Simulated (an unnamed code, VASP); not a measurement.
# ZrN (ZrN strained to the junction's net) in two plane-wave programs

One calculation is typed for both programs; each brings its own data sets. How far apart do they land? The cell is generated by rule, not measured, and may not be a known phase. The structure shown is the end of the unnamed-code relaxation below.

Program: the unnamed code. Level of theory: plane waves, with VASP 6.6.1 beside it; PBE. Results are calculated unless marked as measured.

## (1) The structure

Symmetry: I4/mmm, No. 139, tetragonal system. Conventional cell: a = 3.253 Å, b = 3.253 Å, c = 4.593 Å, α = 90.00°, β = 90.00°, γ = 90.00°. Nearest to N lie 6 Zr at 2.30 Å. Zr has 6 N at 2.30 Å nearest. Farther neighbours and most contacts between anions are not listed.

## (2) the unnamed code: relaxation, PBE

The unnamed code runs on its default PAW (the set named soft_2) files.

This run makes the geometry at which the two programs are then compared.

File input.yaml:

```yaml
crystal:
  lattice:
    - [3.253, 0.0, 0.0]
    - [0.0, 3.253, 0.0]
    - [0.0, 0.0, 4.5996942971]
  atoms:
    - { symbol: "N", position: [0.0, 0.0, 0.0] }
    - { symbol: Zr, position: [0.5, 0.5, 0.0] }
    - { symbol: "N", position: [0.5, 0.5, 0.5] }
    - { symbol: Zr, position: [0.0, 0.0, 0.5] }
kpoints:
  mp_grid: { grid: [10, 10, 7] }
scf:
  occupations: { method: fermi_dirac, width: 0.1 }
  max_iter: 150
hamiltonian:
  xc: pbe
relax:
  f_tol: 0.01
  max_steps: 40
  cell: { fix: [a, b, angles] }
```

Command:

```sh
dft run input.yaml --threads 4 --pin off --max-ram 10240MiB --backend cpu --events-out ev --progress --plain --runs-dir out
```

Numbers of over 12 decimals in the logs are rounded to 6 here.

Log:

```text
Engine: dft, aarch64-unknown-linux-gnu
Pseudopotentials: kind: paw
Pseudopotential: N, paw, valence charge 5, recommended cutoff 420 eV (normal), N.paw
Pseudopotential: Zr, paw, valence charge 12, recommended cutoff 420 eV (normal), Zr.paw
Functional definition: PBE
  parameter kappa = 0.804
  parameter beta = 0.066725
  exchange = pbe_x(kappa = kappa, mu = beta*pi^2/3)
  correlation = pbe_c(beta = beta)
Crystal: 4 atoms, lattice volume = 48.674 Å³
Basis set: ecut = 420 eV, 999 PW (Γ), exchange–correlation on 48×48×64 points (8 copies of the dense FFT grid, shifted against one another)
Bands: 21, of which v1, the nominal top of the filled ones, is band 17 counted from 1 (16 counted from 0)
Symmetry: 32 space group operations
Space group: I4/mmm (ITA 139), of the structure as read, at distance tolerance 3.7e-5 Å
k-points: 84 of 700
Non-local potential: N, projectors of the file, l = 0: 2, l = 1: 2, l = 2: 1
Non-local potential: Zr, projectors of the file, l = 0: 3, l = 1: 2, l = 2: 2, l = 3: 2
PAW form: soft (Blöchl's): semilocal exchange-correlation on the pseudo side does not see the compensation charge
PAW one-centre angular grid: N, 110 points (default); XC on 64 Gauss nodes
PAW one-centre angular grid: Zr, 590 points (default); XC on 64 Gauss nodes
Initial density: superposition of atomic densities (neutral atoms: chi_scale 0, normalization atom), corrected by the library's trained network
Initial wavefunctions: pseudopotential atomic-orbital guess
Functional: x = pbe(κ = 0.804, μ = 0.219515), c = pbe(β = 0.066725)
SCF iter   1: F=—  HF=-9142.645472 eV  |F-HF|=—  |Δ(HF+E_count)|=         —  Δρ=1.10e-3  dr2=5.81e-4  ethr=1.77e-3  ⟨swp⟩=4.4  Hψ=7312  notcnv=0
preconditioner: auto → Kerker (q_TF=auto, 2.570 Å⁻¹)  [metal: Δε(μ)=0.010 eV  Ē_g=17.308 eV  σ=0.100 eV  W_gap=0.02  n_scr=14 (ndim 8)  ℏωp=29.2 eV  f_vac=0.000  D(μ)=1.42/eV (n_scr^D=6)]
SCF iter   2: F=—  HF=-9142.643926 eV  |F-HF|=—  |Δ(HF+E_count)|=   1.55e-3  Δρ=4.18e-4  dr2=4.50e-5  ethr=1.71e-6  ⟨swp⟩=2.2  Hψ=3788  notcnv=0
SCF iter   3: F=—  HF=-9142.643879 eV  |F-HF|=—  |Δ(HF+E_count)|=   4.70e-5  Δρ=2.02e-4  dr2=1.24e-5  ethr=1.32e-7  ⟨swp⟩=2.0  Hψ=3026  notcnv=0
SCF iter   4: F=—  HF=-9142.643888 eV  |F-HF|=—  |Δ(HF+E_count)|=   8.88e-6  Δρ=3.52e-5  dr2=3.43e-7  ethr=3.64e-8  ⟨swp⟩=3.0  Hψ=3277  notcnv=0
iter 5 did not close the SCF: its close was put off for the readings that it lacked (scf_convergence_deferred on its scf_iter line)
SCF iter   5: F=-9142.643888 eV  HF=-9142.643889 eV  |F-HF|=3.88e-8  |Δ(HF+E_count)|=   1.58e-7  Δρ=1.18e-5  dr2=7.31e-8  ethr=1.01e-9  ⟨swp⟩=2.0  Hψ=2436  notcnv=0
SCF iter   6: F=-9142.643889 eV  HF=-9142.643889 eV  |F-HF|=2.15e-10  |Δ(HF+E_count)|=   5.40e-9  Δρ=1.96e-6  dr2=1.12e-9  ethr=2.15e-10  ⟨swp⟩=2.0  Hψ=5770  notcnv=0
SCF 1 converged in 6 iterations: F = -9142.643889 eV  dr2 = 1.12e-9
  greatest PAW one-centre occupation: 0.995 electrons in one spin orbital (limit 2), on the Zr atom at site 3 (counted from 0), in its partial waves of l = 0
relax step   1: F+E_penalty+E_count = -9142.64388853 eV  Δ(F+E_penalty+E_count) = +0.000e0 eV  max|allowed force component| = 6.077e-30 eV/Å  Δτ_max = 0.0000 Å  P = -0.825 GPa  Ω = 48.674 Å³  fix = [a, b, alpha, beta, gamma]  reactions: a -0.835, b -0.835 GPa  (6 SCF iters, dr2 threshold 1.00e-7 eV, accepted)
[...]
relax step   2: F+E_penalty+E_count = -9142.64426227 eV  Δ(F+E_penalty+E_count) = -3.737e-4 eV  max|allowed force component| = 2.884e-30 eV/Å  Δτ_max = 0.0000 Å  P = -0.364 GPa  Ω = 48.585 Å³  energy of the carried Pulay correction = +2.016e-4 eV  fix = [a, b, alpha, beta, gamma]  reactions: a -0.641, b -0.641 GPa  (4 SCF iters, dr2 threshold 4.00e-7 eV, accepted)
[...]
relax step   3: F+E_penalty+E_count = -9142.64423388 eV  Δ(F+E_penalty+E_count) = +2.839e-5 eV  max|allowed force component| = 2.120e-30 eV/Å  Δτ_max = 0.0000 Å  P = -0.452 GPa  Ω = 48.602 Å³  energy of the carried Pulay correction = +1.632e-4 eV  fix = [a, b, alpha, beta, gamma]  reactions: a -0.680, b -0.680 GPa  (3 SCF iters, dr2 threshold 8.91e-8 eV, accepted)
[...]
relax step   4: F+E_penalty+E_count = -9142.64409314 eV  Δ(F+E_penalty+E_count) = +1.407e-4 eV  max|allowed force component| = 4.487e-30 eV/Å  Δτ_max = 0.0000 Å  P = -0.457 GPa  Ω = 48.602 Å³  fix = [a, b, alpha, beta, gamma]  reactions: a -0.681, b -0.681 GPa  stress off target by 9.90e-3 GPa on what of the cell is left free  SCF on the basis re-selected at this cell (its energy is not comparable with the rows above)  (6 SCF iters)
basis re-selected at this cell: Δ(F+E_penalty+E_count) = +1.407e-4 eV, ΔP = -0.005 GPa vs the last step (what re-selecting the basis moved, of the pressure what is left beyond the Pulay correction that the steps carried, after the strain that the cell walked since its last selection, with what the two solves' SCF thresholds leave and, on support functions, any second-order correction that the steps lacked; it is no m [...]
SCF converged after 6 iterations
Free energy (F): -9142.644093 eV
Harris-Foulkes:  -9142.644093 eV  (|F-HF|=0.00e0)
Internal energy: -9142.598520 eV  (E = F + TS)
E sigma→0 (E₀):  -9142.621307 eV
Entropy (-TS):   -0.045573 eV (-11.393 meV/atom)
Fermi energy:    17.564046 eV
--- Per-component energies (eV) ---
  E_band       = -57.200775
  E_kinetic    = 934.018044
  E_local      = -1255.529244  (includes V_loc(G=0)·N_el)
  E_nonlocal   = 246.302159
  E_hartree    = 377.810846
  E_xc         = -448.243484
  E_vxc        = -541.100575  (∫ρ·V_xc dr)
  E_paw        = -6160.790278  (= ΣΔE_a)
  E_vpaw       = -196.513081  (= ΣTr[D̂ρ^β])
  E_aug_tail   = 0.000230  (compensation charges beyond the density's cutoff)
  E_ewald      = -2836.166792
  E_smearing   = -0.045573  (= −TS)
  E_closure    = 0.000000  (closes the sum)
  Σ components = -9142.644093   (vs F -9142.644093, Δ=0.00e0)
--- Forces (eV/Å), atoms counted from 1 ---
  atom   1  N      0.00000000     0.00000000     0.00000000
  atom   2  Zr     0.00000000    -0.00000000     0.00000000
  atom   3  N      0.00000000    -0.00000000     0.00000000
  atom   4  Zr     0.00000000    -0.00000000    -0.00000000
  max |Σ_I F_I| component: 2.31e-29 eV/Å
--- Stress (GPa, compression-positive) ---
       -0.681289      -0.000000       0.000000
        0.000000      -0.681289       0.000000
        0.000000       0.000000      -0.009897
  P = ⅓ Tr σ = -0.4575 GPa (-4.575 kbar)
--- Relaxed structure (3 steps of the walk, 3 accepted, 1 SCFs on fresh bases) ---
  F+E_penalty+E_count = -9142.64409314 eV   max|allowed force component| = 4.487e-30 eV/Å   (the final SCF, on the basis selected at the relaxed cell)
  cell:  # Å, volume = 48.6018 Å³
    - [3.253, 0.0, 0.0]
    - [0.0, 3.253, 0.0]
    - [0.0, 0.0, 4.592870]
  atoms:
    - { symbol: N, position: [0, 0, 0.0] }
    - { symbol: Zr, position: [0.5, 0.5, 0.0] }
    - { symbol: N, position: [0.5, 0.5, 0.5] }
    - { symbol: Zr, position: [0, 0, 0.5] }
```

Run time: 3.4 s. Hardware: 4 threads of Arm Neoverse V2, shared host; peak memory 0.33 GiB.

Reading the cycles: dr2 is the Hartree energy of the density residual (eV), the measure of convergence; HF is the Harris–Foulkes estimate of the energy, which meets the free energy F at convergence.

## (3) VASP: single point, PBE

The same cell, functional, mesh and smearing now go to VASP, with its own data sets.

Lines of VASP's logs that name or quote its potential files are left out.

File INCAR:

```
SYSTEM = ZrN
PREC = Accurate
ENCUT = 600
EDIFF = 1E-06
NELM = 120
ISMEAR = -1
SIGMA = 0.1
LREAL = .FALSE.
ALGO = Normal
GGA = PE
NBANDS = 23
LASPH = .TRUE.
LORBIT = 11
LWAVE = .FALSE.
LCHARG = .FALSE.
ISIF = 2
GGA_COMPAT = .FALSE.
```

File POSCAR:

```
ZrN
1.0
    3.2530000000      0.0000000000      0.0000000000
    0.0000000000      3.2530000000      0.0000000000
    0.0000000000      0.0000000000      4.5928701636
N Zr
2 2
Direct
    0.0000000000      0.0000000000      0.0000000000
    0.5000000000      0.5000000000      0.5000000000
    0.5000000000      0.5000000000      0.0000000000
    0.0000000000      0.0000000000      0.5000000000
```

File KPOINTS:

```
Automatic mesh
0
Gamma
10 10 7
0 0 0
```

Potentials, in the order of the species: N and Zr_sv (PBE family, release 64).

Command:

```sh
mpirun -np 1 vasp_std
```

Log:

```text
[banner, memory and clock lines left out]
running    1 mpi-ranks, on    1 nodes
 distrk:  each k-point on    1 cores,    1 groups
 distr:  one band on    1 cores,    1 groups

 POSCAR found type information on POSCAR N Zr
 POSCAR found :  2 types and       4 ions
 LDA part: xc-table for (Slater+PW92), standard interpolation
 POSCAR, INCAR and KPOINTS ok, starting setup
 FFT: planning ... GRIDC
 FFT: planning ... GRID_SOFT
 FFT: planning ... GRID
 WAVECAR not read
 entering main loop
       N       E                     dE             d eps       ncg     rms          rms(c)
DAV:   1     0.316779281295E+03    0.31678E+03   -0.20239E+04  3864   0.169E+03
DAV:   2    -0.221178530801E+02   -0.33890E+03   -0.32527E+03  4495   0.445E+02
DAV:   3    -0.465007264265E+02   -0.24383E+02   -0.24154E+02  6582   0.107E+02
DAV:   4    -0.476760820049E+02   -0.11754E+01   -0.11737E+01  5148   0.200E+01
DAV:   5    -0.477028875251E+02   -0.26806E-01   -0.26804E-01  5808   0.250E+00    0.302E+01
DAV:   6    -0.408997104359E+02    0.68032E+01   -0.37108E+01  4584   0.361E+01    0.124E+01
DAV:   7    -0.408070201141E+02    0.92690E-01   -0.30600E+00  5770   0.940E+00    0.831E+00
DAV:   8    -0.407817566737E+02    0.25263E-01   -0.37466E-01  4691   0.436E+00    0.131E+00
DAV:   9    -0.407677588141E+02    0.13998E-01   -0.99857E-02  5396   0.158E+00    0.604E-01
DAV:  10    -0.407677286714E+02    0.30143E-04   -0.89163E-03  4591   0.739E-01    0.145E-01
DAV:  11    -0.407677755042E+02   -0.46833E-04   -0.40773E-04  5990   0.162E-01    0.193E-02
DAV:  12    -0.407677667600E+02    0.87442E-05   -0.10980E-05  4991   0.295E-02    0.856E-03
DAV:  13    -0.407677664520E+02    0.30800E-06   -0.13318E-06  3694   0.940E-03
   1 F= -.40767766E+02 E0= -.40744991E+02  d E =-.455516E-01
```

Parts of OUTCAR (step 3):

```text
ion  position               nearest neighbor table
   1  0.000  0.000  0.000-   4 2.30   4 2.30   3 2.30   3 2.30   3 2.30   3 2.30
   2  0.500  0.500  0.500-   3 2.30   3 2.30   4 2.30   4 2.30   4 2.30   4 2.30
   3  0.500  0.500  0.000-   2 2.30   2 2.30   1 2.30   1 2.30   1 2.30   1 2.30   4 3.25   4 3.25
                             4 3.25   4 3.25   4 3.25   4 3.25   4 3.25   4 3.25
   4  0.000  0.000  0.500-   1 2.30   1 2.30   2 2.30   2 2.30   2 2.30   2 2.30   3 3.25   3 3.25
                             3 3.25   3 3.25   3 3.25   3 3.25   3 3.25   3 3.25

  LATTYP: Found a simple tetragonal cell.
 ALAT       =     3.2530000000
 C/A-ratio  =     1.4118875388

 Subroutine GETGRP returns: Found 16 space group operations
 (whereof 16 operations were pure point group operations)

The static configuration has the point symmetry D_4h.

 Found     84 irreducible k-points:

   k-points           NKPTS =     84   k-points in BZ     NKDIM =     84   number of bands    NBANDS=     23

   dimension x,y,z NGX =    28 NGY =   28 NGZ =   40
   dimension x,y,z NGXF=    56 NGYF=   56 NGZF=   80

   ENCUT  =  600.0 eV  44.10 Ry    6.64 a.u.   6.50  6.50  9.17*2*pi/ulx,y,z

   NELECT =      34.0000    total number of electrons

 k-points in reciprocal lattice and weights: Automatic mesh
   0.00000000  0.00000000  0.00000000       0.001
   0.10000000  0.00000000  0.00000000       0.006
   0.20000000  0.00000000  0.00000000       0.006
   0.30000000  0.00000000  0.00000000       0.006
   0.40000000  0.00000000  0.00000000       0.006
   0.50000000  0.00000000  0.00000000       0.003
   0.10000000  0.10000000  0.00000000       0.006
   0.20000000  0.10000000  0.00000000       0.011
   0.30000000  0.10000000  0.00000000       0.011
[...]
0.50000000  0.40000000  0.42857143       0.011
   0.50000000  0.50000000  0.42857143       0.003

 average (electrostatic) potential at core
       1 -57.6835       2 -57.6835       3 -72.4835       4 -72.4835

 E-fermi :  11.9007

 k-point     1 :       0.0000    0.0000    0.0000
  band No.  band energies     occupation
    ...
     16       9.2073      2.00000
     17       9.2174      2.00000
     18      11.4602      1.97586
     19      11.4602      1.97586
     20      11.4746      1.97217
     21      13.4138      0.00000
     22      13.4362      0.00000
     23      14.6575      0.00000

 k-point     2 :       0.1000    0.0000    0.0000
  band No.  band energies     occupation
    ...
     16       9.0004      2.00000
     17       9.4234      2.00000
     18      11.5568      1.93779
     19      11.5796      1.92249
     20      11.8567      1.21661
     21      13.6781      0.00000
     22      14.0753      0.00000
     23      15.0756      0.00000

 k-point     3 :       0.2000    0.0000    0.0000
  band No.  band energies     occupation
    ...
     15       7.9096      2.00000
     16       8.4966      2.00000
     17      10.4964      2.00000
     18      11.8424      1.28360
     19      11.8844      1.08147
     20      12.7011      0.00067
     21      14.0820      0.00000
     22      15.5256      0.00000
     23      15.5537      0.00000

  Total       -0.1667949     -0.1667949      0.0384712      0.0000000      0.0000000      0.0000000
  in kB       -5.4984601     -5.4984601      1.2682189      0.0000000      0.0000000      0.0000000
  external PRESSURE =      -3.2429005 kB  Pullay stress =       0.0000000 kB

  energy-cutoff  :      600.00
  volume of cell :       48.60
      direct lattice vectors                 reciprocal lattice vectors
     3.253000000  0.000000000  0.000000000     0.307408546  0.000000000  0.000000000
     0.000000000  3.253000000  0.000000000     0.000000000  0.307408546  0.000000000
     0.000000000  0.000000000  4.592870164     0.000000000  0.000000000  0.217728776

 POSITION                                       TOTAL-FORCE (eV/Angst)
 -----------------------------------------------------------------------------------
      0.00000      0.00000      0.00000         0.000000      0.000000     -0.000000
      1.62650      1.62650      2.29644         0.000000      0.000000      0.000000
      1.62650      1.62650      0.00000        -0.000000     -0.000000     -0.000000
      0.00000      0.00000      2.29644         0.000000      0.000000     -0.000000
 -----------------------------------------------------------------------------------
    total drift:                                0.000000      0.000000      0.000000

  FREE ENERGIE OF THE ION-ELECTRON SYSTEM (eV)
  ---------------------------------------------------
  free  energy   TOTEN  =       -40.7677664520 eV

  energy  without entropy=      -40.7222148917  energy(sigma->0) =      -40.74499067

 total charge
# of ion       s       p       d       tot
------------------------------------------
    1        1.239   2.461   0.000   3.700
    2        1.239   2.461   0.000   3.700
    3        2.159   6.029   1.662   9.849
    4        2.159   6.029   1.662   9.849
--------------------------------------------------
tot          6.796  16.979   3.324  27.098

[... 3 further parts left out ...]
```

The run ends at a pressure of -0.32 GPa.

## (4) Comparison

Known differences besides the potentials themselves: the cutoff is 420 eV in the unnamed code and 600 eV in VASP; the unnamed code's pressure holds a Pulay correction, VASP's none. Total energies have different zeros and are not compared.

The two programs side by side:

| quantity | unnamed code | VASP | difference |
| --- | --- | --- | --- |
| pressure (GPa) | -0.46 | -0.32 | -0.13 |

## (5) Summary of results

| Item | Value |
| --- | --- |
| difference in pressure (single point, PBE) | -0.13 GPa |

What this shows: The difference in pressure is -0.13 GPa (single point, PBE), within the 1 GPa picked in this series as the mark of a large difference. Such differences can come from data sets, numerical settings and the points named under the comparisons, not from the functional's error against experiment.

[Lines on the potential files, build, host, timing and source positions are cut from VASP's logs without a mark.]

[Logs are printed without paths, hosts, clocks, repeated set-up lines and the standing remarks that a program may print on its own settings, such as how far it seeks lower states.]

[Hosts, paths, dates, database ids (printed as entryN), source tags and the programs' standing remarks are cut or masked in the printed files.]

[VASP runs that did not converge can be left out without a line of their own.]
